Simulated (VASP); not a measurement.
All values below come from PBEsol GGA, VASP's PBE PAW potentials (set 64) (plane waves; VASP).

VASP ran on this input.

**KPOINTS**
```
k-points along high-symmetry lines
7
Line-mode
Reciprocal
  0.000000   0.000000   0.000000 ! GAMMA
  0.500000   0.000000   0.000000 ! X

  0.500000   0.000000   0.000000 ! X
  0.500000   0.500000   0.000000 ! S

  0.500000   0.500000   0.000000 ! S
  0.000000   0.500000   0.000000 ! Y

  0.000000   0.500000   0.000000 ! Y
  0.000000   0.000000   0.000000 ! GAMMA

  0.000000   0.000000   0.000000 ! GAMMA
  0.000000   0.000000   0.500000 ! Z

  0.000000   0.000000   0.500000 ! Z
  0.500000   0.000000   0.500000 ! U

  0.500000   0.000000   0.500000 ! U
  0.500000   0.500000   0.500000 ! R

  0.500000   0.500000   0.500000 ! R
  0.000000   0.500000   0.500000 ! T

  0.000000   0.500000   0.500000 ! T
  0.000000   0.000000   0.500000 ! Z

  0.500000   0.000000   0.000000 ! X
  0.500000   0.000000   0.500000 ! U

  0.000000   0.500000   0.000000 ! Y
  0.000000   0.500000   0.500000 ! T

  0.500000   0.500000   0.000000 ! S
  0.500000   0.500000   0.500000 ! R
```

### INCAR
```
NELM  =  100
ICHARG  =  11   # fixed density
SYSTEM  =  GeRh
LASPH  =  .True.   # aspherical one-centre terms
LMAXMIX  =  4
ISMEAR  =  0
LWAVE  =  .False.
PREC  =  Accurate
EDIFF  =  1E-7
LCHARG  =  .False.
SIGMA  =  0.05   # width (eV)
LREAL  =  .False.   # projection in real space or not
GGA  =  PS   # PBEsol
LORBIT  =  11   # lm-projected
ALGO  =  Normal   # blocked Davidson
ENCUT  =  400
```

### POSCAR
```
GeRh
1
    5.6681007320     0.0000000000     0.0000000000
    0.0000000000     3.2146836551     0.0000000000
    0.0000000000     0.0000000000     6.4687196966
Rh Ge
4 4
Direct
  0.9950757257   0.7500000000   0.2015269529
  0.0049242743   0.2500000000   0.7984730471
  0.5049242743   0.2500000000   0.7015269529
  0.4950757257   0.7500000000   0.2984730471
  0.8087108792   0.7500000000   0.5606471404
  0.1912891208   0.2500000000   0.4393528596
  0.6912891208   0.2500000000   0.0606471404
  0.3087108792   0.7500000000   0.9393528596
```

POTCAR, in this order: Rh_pv Ge_d (PBE.64 set). Program: vasp_std. Read from the step before: CHGCAR.

Output of the run:

File OSZICAR:
```
       N       E                     dE             d eps       ncg     rms          rms(c)
DAV:   1     0.158843538741E+04    0.15884E+04   -0.49331E+04 16188   0.387E+03
DAV:   2     0.198175315111E+03   -0.13903E+04   -0.13476E+04 11592   0.103E+03
DAV:   3    -0.400013072061E+02   -0.23818E+03   -0.22922E+03 11947   0.254E+02
DAV:   4    -0.560188532844E+02   -0.16018E+02   -0.15670E+02 13584   0.721E+01
DAV:   5    -0.564612241457E+02   -0.44237E+00   -0.44124E+00 12900   0.131E+01
DAV:   6    -0.564794893223E+02   -0.18265E-01   -0.18263E-01 16167   0.232E+00
DAV:   7    -0.564798829290E+02   -0.39361E-03   -0.39360E-03 14546   0.293E-01
DAV:   8    -0.564798927325E+02   -0.98035E-05   -0.98020E-05 16417   0.426E-02
DAV:   9    -0.564798928767E+02   -0.14424E-06   -0.14508E-06 13106   0.508E-03
DAV:  10    -0.564798928780E+02   -0.12478E-08   -0.18434E-08  7787   0.864E-04
   1 F= -.56479893E+02 E0= -.56469998E+02  d E =-.197891E-01
```

File OUTCAR:
```
 val. band max:        9.5459446705   @ k =   0.2500   0.5000   0.0000

 cond. band min:       9.5495816324   @ k =   0.4167   0.5000   0.5000



 k-point     1 :       0.0000    0.0000    0.0000
  band No.  band energies     occupation
      1     -36.7687      2.00000
      2     -36.7588      2.00000
      3     -36.6330      2.00000
      4     -36.6228      2.00000
      5     -36.5994      2.00000
      6     -36.5560      2.00000
      7     -36.5487      2.00000
      8     -36.5255      2.00000
      9     -36.5016      2.00000
     10     -36.4846      2.00000
     11     -36.4802      2.00000
     12     -36.4620      2.00000
     13     -14.7016      2.00000
     14     -14.6973      2.00000
     15     -14.6928      2.00000
     16     -14.6819      2.00000
     17     -14.6457      2.00000
     18     -14.6398      2.00000
     19     -14.6260      2.00000
     20     -14.6257      2.00000
     21     -14.6204      2.00000
     22     -14.6160      2.00000
     23     -14.6114      2.00000
     24     -14.6068      2.00000
     25     -14.6038      2.00000
     26     -14.5975      2.00000
     27     -14.5945      2.00000
     28     -14.5938      2.00000
     29     -14.5775      2.00000
     30     -14.5746      2.00000
     31     -14.5744      2.00000
     32     -14.5613      2.00000
     33      -2.6570      2.00000
     34      -0.5837      2.00000
     35       0.6088      2.00000
     36       1.5120      2.00000
     37       3.3778      2.00000
     38       3.7441      2.00000
     39       5.2957      2.00000
     40       5.4082      2.00000
     41       5.6346      2.00000
     42       5.7334      2.00000
     43       6.0335      2.00000
     44       6.2353      2.00000
     45       6.2804      2.00000
     46       6.4415      2.00000
     47       6.9338      2.00000
     48       7.2005      2.00000
     49       7.3123      2.00000
     50       7.3713      2.00000
     51       7.5022      2.00000
     52       7.5647      2.00000
...
```

GeRh is a metal at this level: the "val. band max" and "cond. band min" lines give only the filled and empty levels nearest the Fermi level among the k-points of this path, not the edges of a gap.

The density is held fixed in this step, so its total energy and stress have no physical meaning.

The structure comes from a measured GeRh entry (Pnma) of the Crystallography Open Database, whose conditions weren't checked. It was relaxed first.
